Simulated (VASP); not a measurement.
Data:

```xyz
4
Lattice="4.2826 0.0000 0.0000 -2.1413 3.7089 0.0000 0.0000 0.0000 6.9917" Properties=species:S:1:pos:R:3 pbc="T T T"
Y      0.0000     2.4726     6.9912
Y      2.1413     1.2363     3.4953
S      0.0000     2.4726     2.6224
S      2.1413     1.2363     6.1182
```

Computed with PBEsol GGA, VASP's PBE PAW potentials (set 64) (plane waves; VASP 6.6.1). Run with 400 eV cut-off, 9×9×5 Γ-centred mesh, tetrahedra with Blöchl corrections, potentials Y_sv S.

**Question.** Tabulate the total density of states (states/eV per cell) against energy (eV; zero at the valence-band maximum or, without a gap, the Fermi level), up to just above the Fermi level.

**Answer.** 
```csv
E (eV),DOS (states/eV)
-9.92,0.00
-9.37,0.00
-8.82,0.00
-8.27,0.00
-7.72,0.00
-7.17,0.00
-6.62,0.00
-5.98,0.00
-5.43,11.7
-4.88,1.41
-4.33,10.6
-3.78,0.00
-3.23,0.00
-2.68,0.00
-2.13,0.00
-1.58,0.00
-1.03,0.00
-0.48,2.23
0.16,3.82
```
The table stops there because the run held only 21 bands, too few for all the empty Y d states higher up.
Within 2 eV below the Fermi level the largest weight inside VASP's projection spheres is Y d.

The structure was generated: YS was put into the wurtzite type (P6_3mc), which need not be its known phase. It was relaxed first, which changed the volume by -30 %.
